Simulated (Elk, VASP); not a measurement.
An input for Elk (PBEsol, all-electron FP-LAPW, Elk's shipped species files, LAPW+lo basis):

```
tasks
  0

xctype
  22

rgkmax
  8.0

gmaxvr
  14.0

nxoapwlo
  1

rmtscf
  0.88

stype
  0

swidth
  0.0001

maxscl
  100

avec
    6.3247452078   -0.0000004850    0.0000000000
   -3.1623721839    5.4773902650    0.0000000000
    0.0000000000    0.0000000000   10.8632682617

atoms
  3
  'Mg.in'
  1
  0.0000000000  0.0000000000  0.0000000000    0.0 0.0 0.0
  'Al.in'
  2
  0.6666666667  0.3333333333  0.3500100000    0.0 0.0 0.0
  0.3333333333  0.6666666667  0.6499900000    0.0 0.0 0.0
  'C.in'
  2
  0.3333333333  0.6666666667  0.2700800000    0.0 0.0 0.0
  0.6666666667  0.3333333333  0.7299200000    0.0 0.0 0.0

ngridk
  8 8 4
```

Problem. Translate it to VASP.

Solution. One set of files that does it:

POSCAR:
```
Mg(AlC)2
1.0
  3.3469110000   0.0000000000   0.0000000000
 -1.6734550000   2.8985100000   0.0000000000
  0.0000000000   0.0000000000   5.7485940000
Mg Al C
1 2 2
Cart
  0.0000000000   0.0000000000   0.0000000000
  1.6734573401   0.9661690338   2.0120653859
 -0.0000013401   1.9323409662   3.7365286141
 -0.0000013401   1.9323409662   1.5525802675
  1.6734573401   0.9661690338   4.1960137325
```

### INCAR
```
ALGO = Normal
EDIFF = 1E-6
ENCUT = 400
GGA = PS
ISIF = 2
ISMEAR = 0
LASPH = .True.
LCHARG = .False.
LREAL = .False.
LWAVE = .False.
NELM = 100
PREC = Accurate
SIGMA = 0.01
SYSTEM = Mg(AlC)2
```

### KPOINTS
```
Automatic mesh
0
Gamma
8 8 4
0 0 0
```

POTCAR, in this order: Mg Al C (PBE.64 set). Program: vasp_std.

The two runs describe the same crystal, functional and task. Each code takes its own potentials, basis and convergence tests.

Both inputs use a narrow Gaussian smearing, with a width of 0.0001 Ha in Elk and 0.01 eV in VASP.

VASP also gives the stress here, which the Elk input doesn't ask for.

The structure comes from a computed database's Al2MgC2 entry (P-3m1); how it stands against other phases isn't given here. The cell was not relaxed at this level, and it may have been scaled.
